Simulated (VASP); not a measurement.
Level of theory: PW91 GGA, VASP's PBE PAW potentials (set 64) (plane waves; VASP 6.6.1).

VASP input:

File KPOINTS:
```
kpoints
0
G
  9 9 9
```

### INCAR
```
ALGO = Normal
EDIFF = 1E-7
ENCUT = 520
GGA = 91
ISIF = 2
ISMEAR = -5
LASPH = T
LCHARG = T
LEFG = T
LMAXMIX = 4
LORBIT = 11
LREAL = F
LWAVE = F
NEDOS = 601
NELM = 100
PREC = Accurate
SYSTEM = Mg2Sn
```

**POSCAR**
```
Mg2Sn
1
    0.0000000000     3.4025687725     3.4025687725
    3.4025687725     0.0000000000     3.4025687725
    3.4025687725     3.4025687725    -0.0000000000
Mg Sn
2 1
Direct
  0.2500000000   0.2500000000   0.2500000000
  0.7500000000   0.7500000000   0.7500000000
  0.0000000000   0.0000000000   1.0000000000
```

POTCAR, in this order: Mg Sn_d (PBE.64 set). Program: vasp_std.

Unless said otherwise, spin-orbit coupling is left out, though it shifts the bands of the heavy elements here.

Q: What does the run give for the energy per atom (σ→0), band gap (on the k-mesh)?

A: 
```
Item                                                         Value
------------------------  ----------------------------------------
energy per atom (σ→0)                               -2.497 eV/atom
band gap (on the k-mesh)  none (metal, semimetal or under 0.01 eV)
```

### OSZICAR
```
...
DAV:   8    -0.749167725105E+01   -0.13813E-02   -0.13893E-02  1080   0.158E+00    0.160E-01
DAV:   9    -0.749186008919E+01   -0.18284E-03   -0.97762E-04  1170   0.467E-01    0.307E-02
DAV:  10    -0.749183171256E+01    0.28377E-04   -0.69473E-05  1060   0.601E-02    0.123E-02
DAV:  11    -0.749183298638E+01   -0.12738E-05   -0.15882E-05  1025   0.358E-02    0.521E-03
DAV:  12    -0.749183512039E+01   -0.21340E-05   -0.11144E-06  1120   0.167E-02    0.139E-03
DAV:  13    -0.749183557072E+01   -0.45034E-06   -0.23008E-07  1001   0.615E-03    0.258E-04
DAV:  14    -0.749183551308E+01    0.57648E-07   -0.41624E-09   580   0.597E-04
   1 F= -.74918355E+01 E0= -.74918355E+01  d E =0.000000E+00
```

The compound is Mg2Sn in the antifluorite structure. It was relaxed first.
